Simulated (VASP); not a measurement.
Computed with PBE GGA, VASP's PBE PAW potentials (set 64) (plane waves; VASP).

Input for VASP

### INCAR
```
ALGO = Normal
EDIFF = 1E-7
EDIFFG = -0.01
ENCUT = 600
GGA = PE
IBRION = 2
ISIF = 3
ISMEAR = 0
LASPH = .True.
LCHARG = .False.
LREAL = .False.
LWAVE = .False.
NELM = 100
NSW = 40
PREC = Accurate
PSTRESS = 150
SIGMA = 0.05
SYSTEM = SiC
```

### KPOINTS
```
Automatic mesh
0
Gamma
8 8 4
0 0 0
```

### POSCAR
```
SiC
1
    1.5455750148    -2.6770142062     0.0000000000
    1.5455750148     2.6770142062     0.0000000000
    0.0000000000     0.0000000000     5.0758585172
Si C
2 2
Direct
  0.6666670000   0.3333330000   0.4995769961
  0.3333330000   0.6666670000   0.9995769961
  0.6666670000   0.3333330000   0.8754230039
  0.3333330000   0.6666670000   0.3754230039
```

POTCAR, in this order: Si C (PBE.64 set). Program: vasp_std.

Energy and stress use the plane-wave basis of the starting cell.

### Question
Predict the energy per atom (σ→0), volume per atom.

### Answer

```
Property                       Result
---------------------  --------------
energy per atom (σ→0)  -7.500 eV/atom
volume per atom          9.86 Å³/atom
```

### OSZICAR
```
...
DAV:   1    -0.299995286665E+02    0.51798E-02   -0.22328E-03   840   0.417E-01    0.440E-02
DAV:   2    -0.299994994427E+02    0.29224E-04   -0.83858E-05   860   0.786E-02    0.246E-02
DAV:   3    -0.299994892543E+02    0.10188E-04   -0.25641E-05   896   0.386E-02    0.483E-03
DAV:   4    -0.299994889655E+02    0.28881E-06   -0.20508E-06   860   0.113E-02    0.216E-03
DAV:   5    -0.299994891021E+02   -0.13660E-06   -0.14111E-07   520   0.304E-03    0.148E-03
DAV:   6    -0.299994892295E+02   -0.12743E-06   -0.51761E-08   416   0.195E-03    0.233E-04
DAV:   7    -0.299994892421E+02   -0.12601E-07   -0.79906E-09   388   0.816E-04
   7 F= -.26307380E+02 E0= -.26307380E+02  d E =-.747189E-04
```

The compound is SiC in the wurtzite structure, the rare 2H polytype. This run relaxes it under an external pressure of 15 GPa. Symmetry was kept, so distortions that lower it aren't found.
